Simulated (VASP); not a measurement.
# BaThO3 (Pm-3m) in VASP: a series of runs

One crystal, BaThO3, is run at these levels: PBE; tasks: single point.

Program: VASP 6.6.1. These are calculated values, not measurements. Logs are shortened: lines on timing, memory, paths and dates and some standing lists are left out, and cuts for length are marked.

## (1) Starting point

It takes space group Pm-3m (No. 221, cubic). The conventional cell has a = 4.593 Å, b = 4.593 Å, c = 4.593 Å, α = 90.00°, β = 90.00°, γ = 90.00°. Ba (site symmetry m-3m) has 12 O at 3.25 Å as nearest neighbours. Around Th (site symmetry m-3m) lie 6 O at 2.30 Å. O (site symmetry 4/mmm) is surrounded by 2 Th at 2.30 Å.

The cell comes from a database or a generator and needn't be the stable form of this composition.

## (2) Single point, PBE

INCAR

```
SYSTEM = BaThO3
ALGO     = Normal         ! electronic algorithm
EDIFF    = 1E-7           ! SCF threshold, eV
ENCUT    = 520            ! plane-wave cutoff, eV
GGA      = PE             ! functional
ISIF     = 2              ! what is computed and relaxed
ISMEAR   = 0              ! smearing method
LASPH    = .TRUE.         ! aspherical terms in the spheres
LCHARG   = .FALSE.        ! write CHGCAR
LREAL    = .FALSE.        ! projectors in reciprocal space
LWAVE    = .FALSE.        ! write WAVECAR
NBANDS   = 28             ! bands
NELM     = 100            ! most SCF steps
PREC     = Accurate       ! precision mode
SIGMA    = 0.05           ! smearing width, eV
```

KPOINTS

```
k-points
0
G
  6 6 6
  0 0 0
```

POSCAR

```
BaThO3
1.0
    4.5928556391      0.0000000000      0.0000000000
    0.0000000000      4.5928556391      0.0000000000
    0.0000000000      0.0000000000      4.5928556391
Ba Th O
1 1 3
Direct
    0.0000000000      0.0000000000      0.0000000000
    0.5000000000      0.5000000000      0.5000000000
    0.0000000000      0.5000000000      0.5000000000
    0.5000000000      0.5000000000      0.0000000000
    0.5000000000      0.0000000000      0.5000000000
```

Potentials or basis: VASP PAW PBE potentials, release 64 (Ba_sv, Th, O).

Started as:

```
> cat potpaw_PBE.64/Ba_sv/POTCAR potpaw_PBE.64/Th/POTCAR potpaw_PBE.64/O/POTCAR > POTCAR
> mpirun -np 1 vasp_std > vasp.out
```

OUTCAR:

```text
SYSTEM = BaThO3
   EDIFF = 1E-7
   ENCUT = 520
   GGA = PE
   ISIF = 2
   ISMEAR = 0
   LASPH = .TRUE.
   LREAL = .FALSE.
   NELM = 100
   PREC = Accurate

 ion  position               nearest neighbor table
   1  0.000  0.000  0.000-   3 3.25   4 3.25   5 3.25   3 3.25   5 3.25   3 3.25   4 3.25   3 3.25
                             4 3.25   5 3.25   5 3.25   4 3.25   2 3.98   2 3.98   2 3.98   2 3.98
   2  0.500  0.500  0.500-   3 2.30   4 2.30   5 2.30   4 2.30   5 2.30   3 2.30   1 3.98   1 3.98
                             1 3.98   1 3.98   1 3.98   1 3.98   1 3.98   1 3.98
   3  0.000  0.500  0.500-   2 2.30   2 2.30   1 3.25   1 3.25   1 3.25   1 3.25
   4  0.500  0.500  0.000-   2 2.30   2 2.30   1 3.25   1 3.25   1 3.25   1 3.25
   5  0.500  0.000  0.500-   2 2.30   2 2.30   1 3.25   1 3.25   1 3.25   1 3.25

  LATTYP: Found a simple cubic cell.
 ALAT       =     4.5928556391

  Lattice vectors:

 A1 = (   4.5928556391,   0.0000000000,   0.0000000000)
 A2 = (   0.0000000000,   4.5928556391,   0.0000000000)
 A3 = (   0.0000000000,   0.0000000000,   4.5928556391)

Analysis of symmetry for initial positions (statically):
=====================================================================
 Subroutine PRICEL returns:
 Original cell was already a primitive cell.

 Routine SETGRP: Setting up the symmetry group for a
 simple cubic supercell.

 Subroutine GETGRP returns: Found 48 space group operations
 (whereof 48 operations were pure point group operations)
 out of a pool of 48 trial point group operations.

The static configuration has the point symmetry O_h .

Analysis of symmetry for dynamics (positions and initial velocities):
=====================================================================
 Subroutine PRICEL returns:
 Original cell was already a primitive cell.

 Routine SETGRP: Setting up the symmetry group for a
 simple cubic supercell.

 Subroutine GETGRP returns: Found 48 space group operations
 (whereof 48 operations were pure point group operations)
 out of a pool of 48 trial point group operations.

The dynamic configuration has the point symmetry O_h .

 Subroutine INISYM returns: Found 48 space group operations
 (whereof 48 operations are pure point group operations),
 and found     1 'primitive' translations

----------------------------------------------------------------------------------------

                                     Primitive cell

  volume of cell :      96.8832

  direct lattice vectors                    reciprocal lattice vectors
     4.592855639  0.000000000  0.000000000     0.217729465  0.000000000  0.000000000
     0.000000000  4.592855639  0.000000000     0.000000000  0.217729465  0.000000000
     0.000000000  0.000000000  4.592855639     0.000000000  0.000000000  0.217729465

  length of vectors
     4.592855639  4.592855639  4.592855639     0.217729465  0.217729465  0.217729465

  position of ions in fractional coordinates (direct lattice)
     0.000000000  0.000000000  0.000000000
     0.500000000  0.500000000  0.500000000
     0.000000000  0.500000000  0.500000000
     0.500000000  0.500000000  0.000000000
     0.500000000  0.000000000  0.500000000

  ion indices of the primitive-cell ions
   primitive index   ion index
                 1           1
                 2           2
                 3           3
                 4           4
                 5           5

----------------------------------------------------------------------------------------

 KPOINTS: k-points

Automatic generation of k-mesh.
 Grid dimensions read from file:
 generate k-points for:    6    6    6

 Generating k-lattice:

  Cartesian coordinates                     Fractional coordinates (reciprocal lattice)
     0.036288244  0.000000000  0.000000000     0.166666667  0.000000000  0.000000000
     0.000000000  0.036288244  0.000000000     0.000000000  0.166666667  0.000000000
     0.000000000  0.000000000  0.036288244     0.000000000  0.000000000  0.166666667

  Length of vectors
     0.036288244  0.036288244  0.036288244

  Shift w.r.t. Gamma in fractional coordinates (k-lattice)
     0.000000000  0.000000000  0.000000000

 Subroutine IBZKPT returns following result:
 ===========================================

 Found     20 irreducible k-points:

 Following reciprocal coordinates:
            Coordinates               Weight
  0.000000  0.000000  0.000000      1.000000
  0.166667  0.000000  0.000000      6.000000
  0.333333  0.000000  0.000000      6.000000
  0.500000  0.000000  0.000000      3.000000
  0.166667  0.166667  0.000000     12.000000
  0.333333  0.166667  0.000000     24.000000
[... 12 lines left out ...]
  0.500000  0.500000  0.333333      6.000000
  0.500000  0.500000  0.500000      1.000000
   k-points           NKPTS =     20   k-points in BZ     NKDIM =     20   number of bands    NBANDS=     28
   number of dos      NEDOS =    301   number of ions     NIONS =      5
   total plane-waves  NPLWV =  46656
   dimension x,y,z NGX =    36 NGY =   36 NGZ =   36
   dimension x,y,z NGXF=    72 NGYF=   72 NGZF=   72
   ions per type =               1   1   3
   NGX,Y,Z   is equivalent  to a cutoff of  13.03, 13.03, 13.03 a.u.
   NGXF,Y,Z  is equivalent  to a cutoff of  26.06, 26.06, 26.06 a.u.
 SYSTEM =  BaThO3
   PREC   = accura    normal or accurate (medium, high low for compatibility)
   ISTART =      0    job   : 0-new  1-cont  2-samecut
   ICHARG =      2    charge: 1-file 2-atom 10-const
   ISPIN  =      1    spin polarized calculation?
   LNONCOLLINEAR =      F non collinear calculations
   LSORBIT =      F    spin-orbit coupling
   LASPH  =      T    aspherical Exc in radial PAW
   ENCUT  =  520.0 eV  38.22 Ry    6.18 a.u.   8.54  8.54  8.54*2*pi/ulx,y,z
   NELM   =    100;   NELMIN=  2; NELMDL= -5     # of ELM steps
   EDIFF  = 0.1E-06   stopping-criterion for ELM
   LREAL  =      F    real-space projection
   EDIFFG = 0.1E-05   stopping-criterion for IOM
   NSW    =      0    number of steps for IOM
   IBRION =     -1    ionic relax: 0-MD 1-quasi-New 2-CG
   NFREE  =      0    steps in history (QN), initial steepest desc. (CG)
   ISIF   =      2    stress and relaxation
   ISYM   =      2    0-nonsym 1-usesym 2-fastsym
   POTIM  = 0.5000    time-step for ionic-motion
   TEBEG  =    0.0;   TEEND  =   0.0 temperature during run
   PSTRESS=    0.0 pullay stress
   NELECT =      40.0000    total number of electrons
   NUPDOWN=      -1.0000    fix difference up-down
   EMIN   =  10.00;   EMAX   =-10.00  energy-range for DOS
   EFERMI =   0.00;   METHOD = LEGACY
   ISMEAR =     0;   SIGMA  =   0.05  broadening in eV -4-tet -1-fermi 0-gaus
   EFERMI_NEDOS =   21; number of points for ismear=-14 and -15
   IALGO  =     38    algorithm
   IMIX   =      4    mixing-type and parameters
     AMIX     =   0.40;   BMIX     =  1.00
     AMIX_MAG =   1.60;   BMIX_MAG =  1.00
  volume/ion in A,a.u.               =      19.38       130.76
  Fermi-wavevector in a.u.,A,eV,Ry     =   1.219023  2.303620 20.218502  1.486018
  Thomas-Fermi vector in A             =   2.354290
   LORBIT       =      0    0 simple, 1 ext, 2 COOP (PROOUT), +10 PAW based schemes
   GGA     = PE    functional components
   LHFCALC =     F    Hartree Fock is set to
   AEXX    =    0.0000 exact exchange contribution
   IVDW    =     0    specifies the selected vdW correction
   LEPSILON=     F    determine dielectric tensor
   LRPA    =     F    only Hartree local field effects (RPA)
 non-spin polarized calculation
 Gauss-broadening in eV      SIGMA  =   0.05
  energy-cutoff  :      520.00
  volume of cell :       96.88
 maximum number of plane-waves:      2629
 NGX is ok and might be reduce to    36
   NGX = 17   NGY = 17   NGZ = 17

 number of electron      40.0000023 magnetization

 Free energy of the ion-electron system (eV)
  ---------------------------------------------------
  ext. energy  EPLUGINS =         0.00000000
  ---------------------------------------------------
  free energy    TOTEN  =       -40.60169393 eV

  energy without entropy =      -40.60169393  energy(sigma->0) =      -40.60169393

 E-fermi :   3.2312     XC(G=0):  -9.7788

 val. band max:        2.9376200260   @ k =   0.0000   0.0000   0.0000
 cond. band min:       6.1382576844   @ k =   0.0000   0.0000   0.0000
 fundamental gap:      3.2006376583
 Fermi energy:         3.2312315255

 k-point     1 :       0.0000    0.0000    0.0000
  band No.  band energies     occupation
      1     -33.2972      2.00000
      2     -24.1971      2.00000
      3     -13.3217      2.00000
      4     -13.3217      2.00000
      5     -13.1846      2.00000
      6     -12.0058      2.00000
[... 20 lines left out ...]
     27       8.6238      0.00000
     28       9.5535      0.00000

 k-point     2 :       0.1667    0.0000    0.0000
  band No.  band energies     occupation
      1     -33.2944      2.00000
      2     -24.1949      2.00000
      3     -14.0223      2.00000
      4     -13.3194      2.00000
      5     -13.2523      2.00000
      6     -11.9923      2.00000
[... 20 lines left out ...]
     27       8.5488      0.00000
     28       9.4662      0.00000

 k-point     3 :       0.3333    0.0000    0.0000
  band No.  band energies     occupation
      1     -33.2886      2.00000
      2     -24.1904      2.00000
      3     -14.7515      2.00000
      4     -13.3145      2.00000
      5     -13.3050      2.00000
      6     -11.9650      2.00000
[... 20 lines left out ...]
     27       8.2935      0.00000
     28       9.3581      0.00000

 k-point     4 :       0.5000    0.0000    0.0000
  band No.  band energies     occupation
      1     -33.2858      2.00000
      2     -24.1882      2.00000
      3     -15.0103      2.00000
      4     -13.3303      2.00000
      5     -13.3119      2.00000
      6     -11.9511      2.00000
[... 20 lines left out ...]
     27       9.3744      0.00000
     28       9.4039      0.00000

 k-point     5 :       0.1667    0.1667    0.0000
  band No.  band energies     occupation
      1     -33.2915      2.00000
      2     -24.1925      2.00000
      3     -14.0551      2.00000
      4     -13.9979      2.00000
      5     -13.2916      2.00000
      6     -11.9802      2.00000
[... 20 lines left out ...]
     27       8.5512      0.00000
     28       9.4060      0.00000

 k-point     6 :       0.3333    0.1667    0.0000
  band No.  band energies     occupation
      1     -33.2858      2.00000
      2     -24.1877      2.00000
      3     -14.7581      2.00000
      4     -14.0389      2.00000
      5     -13.3044      2.00000
      6     -11.9556      2.00000
[... 339 lines left out ...]
      5     -14.7527      2.00000
      6      -9.4898      2.00000
[... 20 lines left out ...]
     27       8.8646      0.00000
     28       8.8867      0.00000

 k-point    18 :       0.5000    0.3333    0.3333
  band No.  band energies     occupation
      1     -33.2689      2.00000
      2     -24.1720      2.00000
      3     -15.0133      2.00000
      4     -14.7509      2.00000
      5     -14.7432      2.00000
      6      -9.4705      2.00000
[... 20 lines left out ...]
     27       8.7747      0.00000
     28       8.9047      0.00000

 k-point    19 :       0.5000    0.5000    0.3333
  band No.  band energies     occupation
      1     -33.2661      2.00000
      2     -24.1695      2.00000
      3     -15.0074      2.00000
      4     -15.0074      2.00000
      5     -14.7367      2.00000
      6      -9.4492      2.00000
[... 20 lines left out ...]
     27       8.6649      0.00000
     28       9.0164      0.00000

 k-point    20 :       0.5000    0.5000    0.5000
  band No.  band energies     occupation
      1     -33.2632      2.00000
      2     -24.1671      2.00000
      3     -14.9972      2.00000
      4     -14.9972      2.00000
      5     -14.9972      2.00000
      6      -9.4562      2.00000
[... 20 lines left out ...]
     27       8.6159      0.00000
     28       9.4775      0.00000

------------------------ aborting loop because EDIFF is reached ----------------------------------------

  FORCE on cell =-STRESS in cart. coord.  units (eV):
  Direction    XX          YY          ZZ          XY          YZ          ZX
  --------------------------------------------------------------------------------------
  -------------------------------------------------------------------------------------
  Total        0.2852969      0.2852969      0.2852969     -0.0000000     -0.0000000      0.0000000
  in kB        4.7180135      4.7180135      4.7180135     -0.0000000     -0.0000000      0.0000000
  external PRESSURE =       4.7180135 kB  Pullay stress =       0.0000000 kB

 VOLUME and BASIS-vectors are now :
 -----------------------------------------------------------------------------
  energy-cutoff  :      520.00
  volume of cell :       96.88
      direct lattice vectors                 reciprocal lattice vectors
     4.592855639  0.000000000  0.000000000     0.217729465  0.000000000  0.000000000
     0.000000000  4.592855639  0.000000000     0.000000000  0.217729465  0.000000000
     0.000000000  0.000000000  4.592855639     0.000000000  0.000000000  0.217729465

 POSITION                                       TOTAL-FORCE (eV/Angst)
 -----------------------------------------------------------------------------------
      0.00000      0.00000      0.00000         0.000000      0.000000      0.000000
      2.29643      2.29643      2.29643         0.000000      0.000000      0.000000
      0.00000      2.29643      2.29643         0.000000      0.000000      0.000000
      2.29643      2.29643      0.00000         0.000000      0.000000      0.000000
      2.29643      0.00000      2.29643         0.000000      0.000000      0.000000
 -----------------------------------------------------------------------------------
    total drift:                                0.000000      0.000000      0.000000

  FREE ENERGIE OF THE ION-ELECTRON SYSTEM (eV)
  ---------------------------------------------------
  free  energy   TOTEN  =       -40.6016939318 eV

  energy  without entropy=      -40.6016939318  energy(sigma->0) =      -40.60169393
```

Wall time 53 s (1 thread of Intel Xeon Platinum 8259CL at 2.50GHz (Skylake/Cascade Lake), shared host); peak memory 0.25 GiB.

What came out:

```
Free energy            : -40.6017 eV
Pressure               : 0.5 GPa
Band gap on the k mesh : 3.20 eV, direct
```

Levels at points of the mesh, in eV from the valence-band top:
```csv
k point,band 18,band 19,band 20,band 21,band 22,band 23
"(0.00, 0.00, 0.00)",0.00,0.00,0.00,3.20,3.30,3.30
"(0.50, 0.00, 0.00)",-1.88,-0.16,-0.16,4.47,4.51,4.59
"(0.50, 0.50, 0.00)",-1.57,-0.72,-0.24,4.47,5.21,5.50
"(0.50, 0.50, 0.50)",-0.67,-0.67,-0.67,4.03,4.03,4.03
```

Caveat: spin-orbit coupling is left out, which moves the levels of the heavy elements.

## (3) Single point, PBE

This run uses another cell than the first one, of 19.42 Å³/atom, 1.002 times its volume.

INCAR

```
PREC = Accurate
ENCUT = 520
EDIFF = 1E-7
ISMEAR = 0
SIGMA = 0.05
LREAL = F
LASPH = T
NELM = 100
ALGO = Normal
ISIF = 2
LWAVE = F
LCHARG = T
GGA = PE
LELF = T
LVHAR = T
NBANDS = 28
```

KPOINTS

```
Automatic mesh
0
Gamma
  6 6 6
```

Edit POSCAR of step 2 so:

```diff
@@ -2,5 +2,5 @@
 1.0
-    4.5928556391      0.0000000000      0.0000000000
-    0.0000000000      4.5928556391      0.0000000000
-    0.0000000000      0.0000000000      4.5928556391
+    4.5964171850      0.0000000000      0.0000000000
+    0.0000000000      4.5964171850      0.0000000000
+    0.0000000000      0.0000000000      4.5964171850
 Ba Th O
```

Potentials or basis: VASP PAW PBE potentials, release 64 (Ba_sv, Th, O).

Started as:

```
> cat potpaw_PBE.64/Ba_sv/POTCAR potpaw_PBE.64/Th/POTCAR potpaw_PBE.64/O/POTCAR > POTCAR
> mpirun -np 1 vasp_std > vasp.out
```

It took 54 s on 1 thread of Intel Xeon Platinum 8259CL at 2.50GHz (Skylake/Cascade Lake), shared host; peak memory 0.25 GiB.

It converged, with:

* Free energy: -40.6023 eV
* Pressure: 0.2 GPa
* Band gap on the k mesh: 3.20 eV, direct

Levels at points of the mesh, in eV from the valence-band top:
```csv
k point,band 17,band 18,band 19,band 20,band 21,band 22,band 23,band 24
"(0.00, 0.00, 0.00)",-1.58,0.00,0.00,0.00,3.20,3.31,3.31,3.74
"(0.50, 0.00, 0.00)",-1.86,-1.86,-0.16,-0.16,4.48,4.52,4.60,5.09
"(0.50, 0.50, 0.00)",-1.55,-1.55,-0.71,-0.24,4.47,5.21,5.50,5.50
"(0.50, 0.50, 0.50)",-2.58,-0.66,-0.66,-0.66,4.03,4.03,4.03,4.93
```

Caveat: spin-orbit coupling is left out, which moves the levels of the heavy elements.
